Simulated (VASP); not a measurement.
Input:

```xyz
8
Lattice="5.0126 0.0000 0.0000 0.0000 5.0126 0.0000 0.0000 0.0000 29.3682" Properties=species:S:1:pos:R:3 pbc="T T T"
Ba     5.0126     2.5063     9.4496
Ba     2.5063     5.0126    12.8740
Ba     5.0126     2.5063    16.4942
Ba     2.5063     0.0000    19.9187
Te     5.0126     2.5063    12.9095
Te     2.5063     0.0000     9.3436
Te     5.0126     2.5063    20.0246
Te     2.5063     0.0000    16.4587
```

Method: PBE GGA, VASP's PBE PAW potentials (set 64) (plane waves; VASP 6.6.1). Settings: PREC = Normal, 400 eV cut-off, 4×4×1 Γ-centred mesh, Gaussian smearing of 0.050 eV, potentials Ba_sv Te.

Unless said otherwise, spin-orbit coupling is left out, though it shifts the bands of the heavy elements here.

Predict the energy per atom (σ→0), band gap (on the k-mesh) with the smallest direct gap where there is one.

```
Property                                             Result
-----------------------------------  ----------------------
band gap (on the k-mesh)                            1.63 eV
smallest direct gap (on the k-mesh)                 1.63 eV
energy per atom (σ→0)                -406.9 kJ/mol of atoms
```

The absolute energy has meaning only against runs of the same code, potentials and settings.

The cell is a thin slab with vacuum, built from BaTe (rock salt): (100) face.
